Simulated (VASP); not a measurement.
Level of theory: PBE GGA, VASP's PBE PAW potentials (set 64) (plane waves; VASP).

The input files of a VASP run:

### POSCAR
```
InP
1
    0.0595594797     2.9779739869     2.9779739869
    2.9779739869     0.0595594797     2.9779739869
    3.0375334666     3.0375334666     0.0000000000
In P
1 1
Direct
  0.0000000000   0.0000000000   0.0000000000
  0.2500000000   0.2500000000   0.2500000000
```

INCAR:
```
SYSTEM = InP
PREC = Accurate
ENCUT = 480
EDIFF = 1E-7
NELM = 100
ALGO = Normal
LREAL = .FALSE.
LASPH = .TRUE.
ISMEAR = 0
SIGMA = 0.05
GGA = PE
LMAXMIX = 4
LWAVE = .FALSE.
LCHARG = .FALSE.
ISIF = 2
IBRION = 2
NSW = 30
EDIFFG = -0.01
```

File KPOINTS:
```
Automatic mesh
0
G
 8 8 8
0 0 0
```

POTCAR, in this order: In_d P (PBE.64 set). Program: vasp_std.

What VASP printed:

**OSZICAR**
```
       N       E                     dE             d eps       ncg     rms          rms(c)
DAV:   1     0.111480159999E+03    0.11148E+03   -0.82166E+03  2470   0.143E+03
DAV:   2    -0.513779431345E+00   -0.11199E+03   -0.10847E+03  2600   0.320E+02
DAV:   3    -0.856533270904E+01   -0.80516E+01   -0.79774E+01  3210   0.905E+01
DAV:   4    -0.878524501984E+01   -0.21991E+00   -0.21977E+00  2972   0.168E+01
DAV:   5    -0.879543563237E+01   -0.10191E-01   -0.10190E-01  3643   0.313E+00    0.529E+00
DAV:   6    -0.841216137905E+01    0.38327E+00   -0.75089E-01  3615   0.151E+01    0.325E+00
DAV:   7    -0.838891204562E+01    0.23249E-01   -0.19103E-01  3377   0.364E+00    0.120E+00
DAV:   8    -0.838931343999E+01   -0.40139E-03   -0.15691E-02  3130   0.180E+00    0.343E-01
DAV:   9    -0.839007342177E+01   -0.75998E-03   -0.23626E-03  3099   0.715E-01    0.190E-01
DAV:  10    -0.839011458871E+01   -0.41167E-04   -0.20317E-04  3119   0.122E-01    0.131E-01
DAV:  11    -0.839017319172E+01   -0.58603E-04   -0.48369E-05  2850   0.513E-02    0.423E-02
DAV:  12    -0.839018800148E+01   -0.14810E-04   -0.42130E-05  2857   0.110E-01    0.195E-02
DAV:  13    -0.839018825764E+01   -0.25615E-06   -0.21771E-06  3101   0.146E-02    0.161E-02
DAV:  14    -0.839018851606E+01   -0.25842E-06   -0.82453E-07  2690   0.907E-03    0.570E-03
DAV:  15    -0.839018863133E+01   -0.11527E-06   -0.66141E-08  2335   0.221E-03    0.238E-03
DAV:  16    -0.839018865237E+01   -0.21047E-07   -0.11217E-08  1435   0.172E-03
   1 F= -.83901887E+01 E0= -.83901887E+01  d E =-.839019E+01
       N       E                     dE             d eps       ncg     rms          rms(c)
DAV:   1    -0.839209914592E+01   -0.19105E-02   -0.10289E+00  2970   0.727E+00    0.280E-01
DAV:   2    -0.839491677921E+01   -0.28176E-02   -0.29269E-02  3585   0.190E+00    0.873E-02
DAV:   3    -0.839489399266E+01    0.22787E-04   -0.25346E-04  3262   0.210E-01    0.680E-02
DAV:   4    -0.839488562727E+01    0.83654E-05   -0.64243E-05  3289   0.116E-01    0.282E-02
DAV:   5    -0.839488748180E+01   -0.18545E-05   -0.11251E-05  2725   0.286E-02    0.100E-02
DAV:   6    -0.839488762447E+01   -0.14267E-06   -0.56092E-07  2988   0.968E-03    0.396E-03
DAV:   7    -0.839488761997E+01    0.45004E-08   -0.96183E-08  1548   0.361E-03
   2 F= -.83948876E+01 E0= -.83948876E+01  d E =-.469897E-02
       N       E                     dE             d eps       ncg     rms          rms(c)
DAV:   1    -0.839488439269E+01    0.32318E-05   -0.18747E-01  2975   0.309E+00    0.113E-01
DAV:   2    -0.839535470372E+01   -0.47031E-03   -0.48474E-03  3575   0.747E-01    0.318E-02
DAV:   3    -0.839535248122E+01    0.22225E-05   -0.39052E-05  3429   0.714E-02    0.262E-02
DAV:   4    -0.839535148290E+01    0.99832E-06   -0.91533E-06  3060   0.363E-02    0.952E-03
DAV:   5    -0.839535176176E+01   -0.27886E-06   -0.19356E-06  2760   0.115E-02    0.347E-03
DAV:   6    -0.839535175889E+01    0.28760E-08   -0.49505E-08  1565   0.284E-03
   3 F= -.83953518E+01 E0= -.83953518E+01  d E =-.516311E-02
```

**OUTCAR**
```
------------------------ aborting loop because EDIFF is reached ----------------------------------------
  FORCE on cell =-STRESS in cart. coord.  units (eV):
  Direction    XX          YY          ZZ          XY          YZ          ZX
  --------------------------------------------------------------------------------------
  Total        0.0335847      0.0335847      0.0178135     -0.5495199      0.0000000      0.0000000
  in kB        1.0191386      1.0191386      0.5405577    -16.6753554      0.0000000      0.0000000
  external PRESSURE =       0.8596116 kB  Pullay stress =       0.0000000 kB
  volume of cell :       52.80
      direct lattice vectors                 reciprocal lattice vectors
     0.059559480  2.977973987  2.977973987    -0.171325903  0.171325903  0.167899385
     2.977973987  0.059559480  2.977973987     0.171325903 -0.171325903  0.167899385
     3.037533467  3.037533467  0.000000000     0.164607240  0.164607240 -0.167899385
  FREE ENERGIE OF THE ION-ELECTRON SYSTEM (eV)
  ---------------------------------------------------
  free  energy   TOTEN  =        -8.3953517589 eV

  energy  without entropy=       -8.3953517506  energy(sigma->0) =       -8.39535175

 reached required accuracy - stopping structural energy minimisation
```
(Selected blocks of OUTCAR.)

File CONTCAR:
```
InP
   1.00000000000000
     0.0595594797000000    2.9779739868999999    2.9779739868999999
     2.9779739868999999    0.0595594797000000    2.9779739868999999
     3.0375334665999998    3.0375334665999998    0.0000000000000000
  In              P
     1     1
Direct
     0.0031641249396541    0.0031641249396541    0.9968358750603459
     0.2468358750603459    0.2468358750603459    0.2531641249396541
```

The compound is InP in the zinc blende structure. This cell was strained or had an atom moved on purpose. Symmetry was kept, so distortions that lower it aren't found.
